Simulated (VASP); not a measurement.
Mg2SiO4: single point with PBE+D3(BJ)

Slab: Mg2SiO4, a slab with vacuum.

```
Mg Si O
1.0
     4.75600    0.00000    0.00000
     0.00000    5.98000    0.00000
     0.00000    0.00000   26.64766
Mg Si O
8 4 16
Direct
  0.00000 0.00000 0.40424
  0.50922 0.00862 0.59603
  0.00000 0.50000 0.40424
  0.50922 0.49138 0.59603
  0.99713 0.25000 0.51129
  0.48985 0.75000 0.48862
  0.04633 0.75000 0.66537
  0.50850 0.25000 0.31898
  0.42650 0.25000 0.44025
  0.92484 0.75000 0.55725
  0.57350 0.75000 0.36824
  0.08528 0.25000 0.63411
  0.76590 0.25000 0.43933
  0.26518 0.75000 0.56147
  0.23410 0.75000 0.36916
  0.74880 0.25000 0.62808
  0.23390 0.25000 0.57645
  0.72160 0.75000 0.42450
  0.76735 0.75000 0.61430
  0.27840 0.25000 0.38398
  0.27750 0.03310 0.46671
  0.77617 0.96867 0.53143
  0.72250 0.53310 0.34177
  0.22478 0.47371 0.65983
  0.72250 0.96690 0.34177
  0.22478 0.02629 0.65983
  0.27750 0.46690 0.46671
  0.77617 0.53133 0.53143
```

The cell was built by a generator and needn't be a form met in nature.

- Program: VASP 6.6.1
- Task: single point
- Functional: PBE
- Dispersion: D3(BJ)
- Potentials or basis: VASP PAW PBE potentials, release 64 (Mg, Si, O)
- Cutoff: 520 eV
- k mesh: 4 × 3 × 1
- Occupations: gaussian, width 0.02 eV
- Spin: no spin polarisation
- Dipole correction: yes
- Further INCAR settings: LREAL = Auto; ALGO = Fast; EDIFF = 1e-07; NBANDS = 84

- Largest force: 3.514 eV/Å
- Band gap on the k mesh: 1.84 eV, indirect (least direct gap 1.94 eV)
- Dispersion energy per atom: -0.179 eV

Forces in eV/Å, atoms in the order of the input:
```
Mg   0.012 -0.512 -0.215
Mg  -0.002 -0.002  0.003
Mg   0.012  0.512 -0.215
Mg  -0.002  0.002  0.003
Mg  -0.005  0.000 -0.008
Mg  -0.003  0.000  0.010
Mg   0.017  0.000 -0.019
Mg   1.163  0.000  3.316
Si   0.465  0.000  0.377
Si   0.016  0.000  0.019
Si  -0.456  0.000 -0.661
Si   0.018  0.000  0.013
O    0.459  0.000 -0.067
O    0.095  0.000  0.009
O    0.149  0.000  0.441
O   -0.080  0.000 -0.027
O    0.024  0.000 -0.049
O    0.419  0.000  0.372
O   -0.036  0.000  0.036
O   -0.407  0.000 -1.438
O   -0.246 -0.273  0.193
O   -0.034  0.066 -0.032
O   -0.663 -2.143 -1.124
O    0.014  0.050  0.013
O   -0.663  2.143 -1.124
O    0.014 -0.050  0.013
O   -0.246  0.273  0.193
O   -0.034 -0.066 -0.032
```

Levels at points of the mesh, in eV from the valence-band top:
```
           k point  band 62  band 63  band 64  band 65  band 66  band 67
(0.00, 0.00, 0.00)    -0.57    -0.34    -0.10     1.84     3.81     3.96
(0.50, 0.00, 0.00)    -0.18    -0.18     0.00     2.55     4.40     4.82
```

It took 13 min on 1 thread of Intel(R) Xeon(R) Platinum 8559C (Emerald Rapids), with other jobs on the host, peak memory 0.82 GiB.

A hybrid or GW would open this gap; PBE tends to underestimate it.
